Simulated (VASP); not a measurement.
VASP input:

POSCAR:
```
ZrC
1
    0.0000000000     2.3500000000     2.3500000000
    2.3500000000     0.0000000000     2.3500000000
    2.3500000000     2.3500000000     0.0000000000
Zr C
1 1
Direct
 -0.0148936170   0.0148936170   0.0361702128
  0.5000000000   0.5000000000   0.5000000000
```

KPOINTS:
```
Automatic mesh
0
Gamma
10 10 10
0 0 0
```

INCAR:
```
SYSTEM = ZrC
PREC = Accurate
ENCUT = 520
EDIFF = 1E-6
NELM = 100
ALGO = Normal
LREAL = .FALSE.
LASPH = .TRUE.
ISMEAR = 1
SIGMA = 0.1
GGA = PE
LMAXMIX = 4
LWAVE = .FALSE.
LCHARG = .FALSE.
ISIF = 2
IBRION = 2
NSW = 40
EDIFFG = 0.01
```

POTCAR, in this order: Zr_sv C (PBE.64 set). Program: vasp_std.

Does this input run properly? What does VASP do?

There is a fault: EDIFFG is positive, so the stop tests the energy change and not the forces. The run ends without an error. Against the sound run, the energy per atom (σ→0) goes up by 0.004 eV/atom; the pressure rises by 0.16 GPa; the largest force rises by 0.311 eV/Å.

standard output:
```
 POSCAR found type information on POSCAR ZrC
 POSCAR found :  2 types and       2 ions
 Reading from existing POTCAR
 Reading from existing POTCAR
 LDA part: xc-table for (Slater+PW92), standard interpolation
 POSCAR, INCAR and KPOINTS ok, starting setup
 WAVECAR not read
 entering main loop
       N       E                     dE             d eps       ncg     rms          rms(c)
DAV:   1     0.102357392380E+03    0.10236E+03   -0.87136E+03  6768   0.133E+03
DAV:   2    -0.169255214472E+02   -0.11928E+03   -0.11268E+03  7860   0.337E+02
DAV:   3    -0.227212076979E+02   -0.57957E+01   -0.56877E+01 10576   0.639E+01
DAV:   4    -0.229056193250E+02   -0.18441E+00   -0.18429E+00  8392   0.110E+01
DAV:   5    -0.229099343518E+02   -0.43150E-02   -0.43148E-02 10232   0.138E+00    0.215E+01
DAV:   6    -0.195287112015E+02    0.33812E+01   -0.16573E+01  7688   0.285E+01    0.811E+00
DAV:   7    -0.194127675791E+02    0.11594E+00   -0.74343E-01  8236   0.699E+00    0.591E+00
DAV:   8    -0.194060927386E+02    0.66748E-02   -0.13486E-01  7628   0.349E+00    0.139E+00
DAV:   9    -0.194021826794E+02    0.39101E-02   -0.28961E-02  8720   0.115E+00    0.448E-01
DAV:  10    -0.194025397883E+02   -0.35711E-03   -0.19371E-03  7796   0.569E-01    0.329E-01
DAV:  11    -0.194023789479E+02    0.16084E-03   -0.62251E-04  7704   0.202E-01    0.182E-02
DAV:  12    -0.194023769642E+02    0.19836E-05   -0.10190E-05  9804   0.358E-02    0.102E-02
DAV:  13    -0.194023765853E+02    0.37895E-06   -0.27483E-07  4636   0.544E-03
   1 F= -.19402377E+02 E0= -.19402420E+02  d E =-.194024E+02
 curvature:   0.00 expect dE= 0.000E+00 dE for cont linesearch  0.000E+00
 trial: gam= 0.00000 g(F)=  0.723E-01 g(S)=  0.000E+00 ort = 0.000E+00 (trialstep = 0.100E+01)
 search vector abs. value=  0.723E-01
 bond charge predicted
       N       E                     dE             d eps       ncg     rms          rms(c)
DAV:   1    -0.194399313057E+02   -0.37554E-01   -0.95037E+00  6796   0.379E+01    0.534E-01
DAV:   2    -0.194520481030E+02   -0.12117E-01   -0.17085E-01  8392   0.488E+00    0.297E-01
DAV:   3    -0.194507242719E+02    0.13238E-02   -0.46386E-03  8380   0.593E-01    0.102E-01
DAV:   4    -0.194507835757E+02   -0.59304E-04   -0.66331E-04  8492   0.185E-01    0.468E-02
DAV:   5    -0.194507891837E+02   -0.56080E-05   -0.21154E-05  7960   0.490E-02    0.172E-02
DAV:   6    -0.194507913002E+02   -0.21165E-05   -0.30035E-06  7980   0.194E-02    0.202E-03
DAV:   7    -0.194507912937E+02    0.65390E-08   -0.11077E-07  3944   0.409E-03
   2 F= -.19450791E+02 E0= -.19450782E+02  d E =-.484147E-01
 trial-energy change:   -0.048415  1 .order   -0.049943   -0.072271   -0.027615
 step:   2.0793(harm=  1.6184)  dis= 0.08054  next Energy=   -19.463772 (dE=-0.614E-01)
 bond charge predicted
       N       E                     dE             d eps       ncg     rms          rms(c)
DAV:   1    -0.194375672190E+02    0.13224E-01   -0.11040E+01  6840   0.408E+01    0.498E-01
DAV:   2    -0.194529289829E+02   -0.15362E-01   -0.20383E-01  8256   0.531E+00    0.264E-01
DAV:   3    -0.194516345506E+02    0.12944E-02   -0.51975E-03  8492   0.616E-01    0.781E-02
DAV:   4    -0.194517023716E+02   -0.67821E-04   -0.69518E-04  8392   0.187E-01    0.409E-02
DAV:   5    -0.194517102639E+02   -0.78923E-05   -0.14572E-05  8164   0.416E-02    0.197E-02
DAV:   6    -0.194517132048E+02   -0.29409E-05   -0.44865E-06  7856   0.246E-02    0.256E-03
DAV:   7    -0.194517131652E+02    0.39572E-07   -0.33669E-07  3916   0.561E-03
   3 F= -.19451713E+02 E0= -.19451717E+02  d E =-.493366E-01
 curvature:  -0.36 expect dE=-0.341E-02 dE for cont linesearch -0.341E-02
 trial: gam= 0.00000 g(F)=  0.949E-02 g(S)=  0.000E+00 ort =-0.262E-01 (trialstep = 0.122E+01)
 search vector abs. value=  0.949E-02
 reached required accuracy - stopping structural energy minimisation
```

**OUTCAR**
```
------------------------ aborting loop because EDIFF is reached ----------------------------------------
  FORCE on cell =-STRESS in cart. coord.  units (eV):
  Direction    XX          YY          ZZ          XY          YZ          ZX
  --------------------------------------------------------------------------------------
  Total        0.3126317      0.2459920      0.2391593     -0.0147122      0.0000000      0.0000000
  in kB       19.2979012     15.1844102     14.7626499     -0.9081410      0.0000000      0.0000000
  external PRESSURE =      16.4149871 kB  Pullay stress =       0.0000000 kB
  volume of cell :       25.96
      direct lattice vectors                 reciprocal lattice vectors
     0.000000000  2.350000000  2.350000000    -0.212765957  0.212765957  0.212765957
     2.350000000  0.000000000  2.350000000     0.212765957 -0.212765957  0.212765957
     2.350000000  2.350000000  0.000000000     0.212765957  0.212765957 -0.212765957
 POSITION                                       TOTAL-FORCE (eV/Angst)
 -----------------------------------------------------------------------------------
      0.03946      2.36760      2.35000         0.294602      0.107525      0.000000
      2.43054      2.38240      2.35000        -0.294602     -0.107525      0.000000
 -----------------------------------------------------------------------------------
    total drift:                                0.000415      0.000130      0.000000
  FREE ENERGIE OF THE ION-ELECTRON SYSTEM (eV)
  ---------------------------------------------------
  free  energy   TOTEN  =       -19.4517131652 eV

  energy  without entropy=      -19.4517238836  energy(sigma->0) =      -19.45171674

 reached required accuracy - stopping structural energy minimisation
```
(Selected blocks of OUTCAR.)

To mend it, set EDIFFG = -0.01.

The mended run (PBE GGA, plane waves, VASP's PBE PAW potentials (set 64)) converges, and its OSZICAR ends with
```
   6 F= -.19458801E+02 E0= -.19458916E+02  d E =-.302871E-04
```

The compound is ZrC in the rock salt structure. In the starting cell atoms are displaced from their ideal sites.
